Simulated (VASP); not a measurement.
Method: LDA (Ceperley-Alder, Perdew-Zunger), VASP's LDA PAW potentials (set 64) (plane waves; VASP).

Input for VASP

**INCAR**
```
ALGO = Normal
EDIFF = 1E-7
ENCUT = 520
IBRION = 6
ISIF = 2
ISMEAR = 0
LASPH = T
LCHARG = F
LPHON_DISPERSION = T
LREAL = F
LWAVE = F
NELM = 100
NFREE = 2
NSW = 1
POTIM = 0.015
PREC = Accurate
SIGMA = 0.05
SYSTEM = AlN
```

QPOINTS:
```
k-points along high-symmetry lines
13
Line-mode
Cartesian
  0.000000   0.000000   0.000000 ! GAMMA
  0.000000   0.000000  -0.230059 ! X

  0.000000   0.000000  -0.230059 ! X
  0.057515   0.057515  -0.230059 ! U

  0.172545   0.000000  -0.172545 ! K
  0.000000   0.000000   0.000000 ! GAMMA

  0.000000   0.000000   0.000000 ! GAMMA
  0.115030   0.115030  -0.115030 ! L

  0.115030   0.115030  -0.115030 ! L
  0.115030   0.000000  -0.230059 ! W

  0.115030   0.000000  -0.230059 ! W
  0.000000   0.000000  -0.230059 ! X
```

POSCAR:
```
AlN
1
    0.0000000000     6.5200560888     6.5200560888
    6.5200560888     0.0000000000     6.5200560888
    6.5200560888     6.5200560888     0.0000000000
Al N
27 27
Direct
  0.0000000000   0.0000000000   0.0000000000
  0.0000000000   0.0000000000   0.3333333333
  0.0000000000   0.0000000000   0.6666666667
  0.0000000000   0.3333333333   0.0000000000
  0.0000000000   0.3333333333   0.3333333333
  0.0000000000   0.3333333333   0.6666666667
  0.0000000000   0.6666666667   0.0000000000
  0.0000000000   0.6666666667   0.3333333333
  0.0000000000   0.6666666667   0.6666666667
  0.3333333333   0.0000000000   0.0000000000
  0.3333333333   0.0000000000   0.3333333333
  0.3333333333   0.0000000000   0.6666666667
  0.3333333333   0.3333333333   0.0000000000
  0.3333333333   0.3333333333   0.3333333333
  0.3333333333   0.3333333333   0.6666666667
  0.3333333333   0.6666666667   0.0000000000
  0.3333333333   0.6666666667   0.3333333333
  0.3333333333   0.6666666667   0.6666666667
  0.6666666667   0.0000000000   0.0000000000
  0.6666666667   0.0000000000   0.3333333333
  0.6666666667   0.0000000000   0.6666666667
  0.6666666667   0.3333333333   0.0000000000
  0.6666666667   0.3333333333   0.3333333333
  0.6666666667   0.3333333333   0.6666666667
  0.6666666667   0.6666666667   0.0000000000
  0.6666666667   0.6666666667   0.3333333333
  0.6666666667   0.6666666667   0.6666666667
  0.2500000000   0.2500000000   0.2500000000
  0.2500000000   0.2500000000   0.5833333333
  0.2500000000   0.2500000000   0.9166666667
  0.2500000000   0.5833333333   0.2500000000
  0.2500000000   0.5833333333   0.5833333333
  0.2500000000   0.5833333333   0.9166666667
  0.2500000000   0.9166666667   0.2500000000
  0.2500000000   0.9166666667   0.5833333333
  0.2500000000   0.9166666667   0.9166666667
  0.5833333333   0.2500000000   0.2500000000
  0.5833333333   0.2500000000   0.5833333333
  0.5833333333   0.2500000000   0.9166666667
  0.5833333333   0.5833333333   0.2500000000
  0.5833333333   0.5833333333   0.5833333333
  0.5833333333   0.5833333333   0.9166666667
  0.5833333333   0.9166666667   0.2500000000
  0.5833333333   0.9166666667   0.5833333333
  0.5833333333   0.9166666667   0.9166666667
  0.9166666667   0.2500000000   0.2500000000
  0.9166666667   0.2500000000   0.5833333333
  0.9166666667   0.2500000000   0.9166666667
  0.9166666667   0.5833333333   0.2500000000
  0.9166666667   0.5833333333   0.5833333333
  0.9166666667   0.5833333333   0.9166666667
  0.9166666667   0.9166666667   0.2500000000
  0.9166666667   0.9166666667   0.5833333333
  0.9166666667   0.9166666667   0.9166666667
```

**KPOINTS**
```
K-points
0
Gamma
  3 3 3
```

POTCAR, in this order: Al N (LDA.64 set). Program: vasp_std.

The run wrote:

### OSZICAR
```
       N       E                     dE             d eps       ncg     rms          rms(c)
DAV:   1     0.911242659753E+03    0.91124E+03   -0.10211E+05  1088   0.144E+03
DAV:   2    -0.416913111843E+03   -0.13282E+04   -0.12854E+04  1368   0.276E+02
DAV:   3    -0.509880300244E+03   -0.92967E+02   -0.92267E+02  1248   0.776E+01
DAV:   4    -0.511243397008E+03   -0.13631E+01   -0.13568E+01  1272   0.102E+01
DAV:   5    -0.511266930754E+03   -0.23534E-01   -0.23523E-01  1224   0.131E+00    0.454E+01
DAV:   6    -0.443830113164E+03    0.67437E+02   -0.30364E+02  1216   0.383E+01    0.164E+01
DAV:   7    -0.442920945694E+03    0.90917E+00   -0.66774E+00  1176   0.623E+00    0.101E+01
DAV:   8    -0.442172419040E+03    0.74853E+00   -0.59612E-01  1168   0.267E+00    0.123E+00
DAV:   9    -0.442141191917E+03    0.31227E-01   -0.53185E-02  1248   0.511E-01    0.660E-01
DAV:  10    -0.442142215305E+03   -0.10234E-02   -0.98635E-03  1232   0.214E-01    0.296E-01
DAV:  11    -0.442141565689E+03    0.64962E-03   -0.32861E-03  1200   0.131E-01    0.381E-02
DAV:  12    -0.442141570618E+03   -0.49293E-05   -0.35687E-05  1192   0.165E-02    0.146E-02
DAV:  13    -0.442141569301E+03    0.13180E-05   -0.80516E-06  1256   0.622E-03    0.105E-03
DAV:  14    -0.442141569332E+03   -0.31718E-07   -0.24724E-07   856   0.123E-03
   1 F= -.44214157E+03 E0= -.44214157E+03  d E =-.135301E-17
 Found     2 degrees of freedom:
       N       E                     dE             d eps       ncg     rms          rms(c)
DAV:   1    -0.442139037811E+03    0.25315E-02   -0.29709E-02  2224   0.495E-01    0.797E-02
DAV:   2    -0.442139206614E+03   -0.16880E-03   -0.24994E-03  2552   0.139E-01    0.637E-02
DAV:   3    -0.442139146808E+03    0.59806E-04   -0.13877E-04  2480   0.390E-02    0.403E-02
DAV:   4    -0.442139122614E+03    0.24195E-04   -0.12803E-04  2424   0.296E-02    0.157E-02
DAV:   5    -0.442139118530E+03    0.40838E-05   -0.10852E-05  2616   0.149E-02    0.109E-02
DAV:   6    -0.442139117734E+03    0.79545E-06   -0.12813E-05  2496   0.129E-02    0.610E-03
DAV:   7    -0.442139117636E+03    0.98697E-07   -0.51175E-06  2472   0.676E-03    0.239E-03
DAV:   8    -0.442139117638E+03   -0.20100E-08   -0.46459E-07  2384   0.228E-03
   2 F= -.44213912E+03 E0= -.44213912E+03  d E =-.179006E-17
       N       E                     dE             d eps       ncg     rms          rms(c)
DAV:   1    -0.442138977798E+03    0.13984E-03   -0.97178E-02  2216   0.890E-01    0.152E-01
DAV:   2    -0.442139402772E+03   -0.42497E-03   -0.77210E-03  2544   0.243E-01    0.114E-01
DAV:   3    -0.442139188983E+03    0.21379E-03   -0.61293E-04  2472   0.788E-02    0.614E-02
DAV:   4    -0.442139129498E+03    0.59485E-04   -0.23406E-04  2472   0.427E-02    0.271E-02
DAV:   5    -0.442139119441E+03    0.10058E-04   -0.34903E-05  2592   0.263E-02    0.180E-02
DAV:   6    -0.442139118264E+03    0.11767E-05   -0.44595E-05  2480   0.215E-02    0.906E-03
DAV:   7    -0.442139118073E+03    0.19065E-06   -0.66171E-06  2600   0.741E-03    0.641E-03
DAV:   8    -0.442139117734E+03    0.33959E-06   -0.14503E-06  2408   0.331E-03    0.349E-03
DAV:   9    -0.442139117649E+03    0.85007E-07   -0.59179E-07  2368   0.225E-03
   3 F= -.44213912E+03 E0= -.44213912E+03  d E =-.194766E-17
       N       E                     dE             d eps       ncg     rms          rms(c)
DAV:   1    -0.442139064639E+03    0.53095E-04   -0.97335E-01  2192   0.279E+00    0.164E-01
DAV:   2    -0.442139625181E+03   -0.56054E-03   -0.15037E-02  2520   0.313E-01    0.102E-01
DAV:   3    -0.442139231942E+03    0.39324E-03   -0.86964E-04  2552   0.984E-02    0.434E-02
DAV:   4    -0.442139190127E+03    0.41815E-04   -0.34086E-04  2488   0.503E-02    0.194E-02
DAV:   5    -0.442139190061E+03    0.66044E-07   -0.41443E-05  2544   0.186E-02    0.119E-02
DAV:   6    -0.442139189590E+03    0.47071E-06   -0.38971E-06  2592   0.720E-03    0.639E-03
DAV:   7    -0.442139188950E+03    0.64053E-06   -0.11485E-06  2496   0.408E-03    0.196E-03
DAV:   8    -0.442139188940E+03    0.99571E-08   -0.90022E-07  2480   0.278E-03
   4 F= -.44213919E+03 E0= -.44213919E+03  d E =-.219787E-17
       N       E                     dE             d eps       ncg     rms          rms(c)
DAV:   1    -0.442141218635E+03   -0.20297E-02   -0.30921E+00  2192   0.484E+00    0.305E-01
DAV:   2    -0.442140427834E+03    0.79080E-03   -0.31392E-02  2464   0.457E-01    0.156E-01
DAV:   3    -0.442139169429E+03    0.12584E-02   -0.34430E-03  2568   0.189E-01    0.496E-02
DAV:   4    -0.442139200290E+03   -0.30861E-04   -0.11161E-03  2464   0.799E-02    0.333E-02
DAV:   5    -0.442139191950E+03    0.83397E-05   -0.50421E-05  2472   0.209E-02    0.195E-02
DAV:   6    -0.442139190221E+03    0.17291E-05   -0.45613E-06  2832   0.837E-03    0.108E-02
DAV:   7    -0.442139188943E+03    0.12780E-05   -0.23239E-06  2488   0.467E-03    0.261E-03
DAV:   8    -0.442139188952E+03   -0.94606E-08   -0.99758E-07  2360   0.292E-03
   5 F= -.44213919E+03 E0= -.44213919E+03  d E =-.490240E-17
```

File OUTCAR:
```
------------------------ aborting loop because EDIFF is reached ----------------------------------------
  FORCE on cell =-STRESS in cart. coord.  units (eV):
  Direction    XX          YY          ZZ          XY          YZ          ZX
  --------------------------------------------------------------------------------------
  Total       -0.0577750     -0.0501591     -0.0501591     -0.0000000     -0.1429213      0.0000000
  in kB       -0.1669807     -0.1449693     -0.1449693     -0.0000000     -0.4130699      0.0000000
  external PRESSURE =      -0.1523064 kB  Pullay stress =       0.0000000 kB
  volume of cell :      554.35
      direct lattice vectors                 reciprocal lattice vectors
     0.000000000  6.520056089  6.520056089    -0.076686457  0.076686457  0.076686457
     6.520056089  0.000000000  6.520056089     0.076686457 -0.076686457  0.076686457
     6.520056089  6.520056089  0.000000000     0.076686457  0.076686457 -0.076686457
 POSITION                                       TOTAL-FORCE (eV/Angst)
 -----------------------------------------------------------------------------------
      0.00000      0.00000      0.00000         0.000985     -0.000000      0.000000
      2.17335      2.17335      0.00000        -0.003644      0.003332      0.004657
      4.34670      4.34670      0.00000        -0.003588      0.003289     -0.004705
      2.17335      0.00000      2.17335        -0.003644      0.004657      0.003332
      4.34670      2.17335      2.17335        -0.065469      0.031369      0.031369
      6.52006      4.34670      2.17335         0.008658      0.002698     -0.002698
      4.34670      0.00000      4.34670        -0.003588     -0.004705      0.003289
      6.52006      2.17335      4.34670         0.008658     -0.002698      0.002698
      8.69341      4.34670      4.34670         0.001392      0.001170      0.001170
      0.00000      2.17335      2.17335         0.008706      0.002741      0.002741
      2.17335      4.34670      2.17335        -0.067085      0.034141     -0.034141
      4.34670      6.52006      2.17335        -0.003588      0.004705     -0.003289
      2.17335      2.17335      4.34670        -0.067085     -0.034141      0.034141
      4.34670      4.34670      4.34670        -0.065469     -0.031369     -0.031369
      6.52006      6.52006      4.34670         0.007128      0.006570      0.000011
      4.34670      2.17335      6.52006        -0.003588     -0.003289      0.004705
      6.52006      4.34670      6.52006         0.007128      0.000011      0.006570
      8.69341      6.52006      6.52006        -0.001254     -0.000000     -0.000000
      0.00000      4.34670      4.34670         0.008706     -0.002741     -0.002741
      2.17335      6.52006      4.34670        -0.003644     -0.004657     -0.003332
      4.34670      8.69341      4.34670         0.001412      0.001171     -0.001171
      2.17335      4.34670      6.52006        -0.003644     -0.003332     -0.004657
      4.34670      6.52006      6.52006        -0.001143     -0.000000     -0.000000
      6.52006      8.69341      6.52006         0.007128     -0.000011     -0.006570
      4.34670      4.34670      8.69341         0.001412     -0.001171      0.001171
      6.52006      6.52006      8.69341         0.007128     -0.006570     -0.000011
      8.69341      8.69341      8.69341         0.001392     -0.001170     -0.001170
      3.24503      3.26003      3.26003         0.317807     -0.000000     -0.000000
      5.43338      5.43338      3.26003        -0.012408     -0.018158     -0.002161
      7.60673      7.60673      3.26003        -0.012534     -0.018456      0.002094
      5.43338      3.26003      5.43338        -0.012408     -0.002161     -0.018158
      7.60673      5.43338      5.43338        -0.001562     -0.000900     -0.000900
      9.78008      7.60673      5.43338         0.005641      0.002119     -0.002119
      7.60673      3.26003      7.60673        -0.012534      0.002094     -0.018456
      9.78008      5.43338      7.60673         0.005641     -0.002119      0.002119
     11.95344      7.60673      7.60673        -0.001572     -0.000964     -0.000964
      3.26003      5.43338      5.43338         0.005576      0.002104      0.002104
      5.43338      7.60673      5.43338        -0.001571     -0.000929      0.000929
      7.60673      9.78008      5.43338        -0.012534     -0.002094      0.018456
      5.43338      5.43338      7.60673        -0.001571      0.000929     -0.000929
      7.60673      7.60673      7.60673        -0.001562      0.000900      0.000900
      9.78008      9.78008      7.60673         0.001318     -0.000015     -0.000003
      7.60673      5.43338      9.78008        -0.012534      0.018456     -0.002094
      9.78008      7.60673      9.78008         0.001318     -0.000003     -0.000015
     11.95344      9.78008      9.78008        -0.003262     -0.000000     -0.000000
      3.26003      7.60673      7.60673         0.005576     -0.002104     -0.002104
      5.43338      9.78008      7.60673        -0.012408      0.002161      0.018158
      7.60673     11.95344      7.60673        -0.001614     -0.000886      0.000886
      5.43338      7.60673      9.78008        -0.012408      0.018158      0.002161
      7.60673      9.78008      9.78008        -0.003246     -0.000000     -0.000000
      9.78008     11.95344      9.78008         0.001318      0.000003      0.000015
      7.60673      7.60673     11.95344        -0.001614      0.000886     -0.000886
      9.78008      9.78008     11.95344         0.001318      0.000015      0.000003
     11.95344     11.95344     11.95344        -0.001572      0.000964      0.000964
 -----------------------------------------------------------------------------------
    total drift:                                0.000156      0.000001      0.000001
  FREE ENERGIE OF THE ION-ELECTRON SYSTEM (eV)
  ---------------------------------------------------
  free  energy   TOTEN  =      -442.1391889521 eV

  energy  without entropy=     -442.1391889521  energy(sigma->0) =     -442.13918895
```
(Selected blocks of OUTCAR.)

The cell is a supercell, built from a database entry that may be metastable or hypothetical.
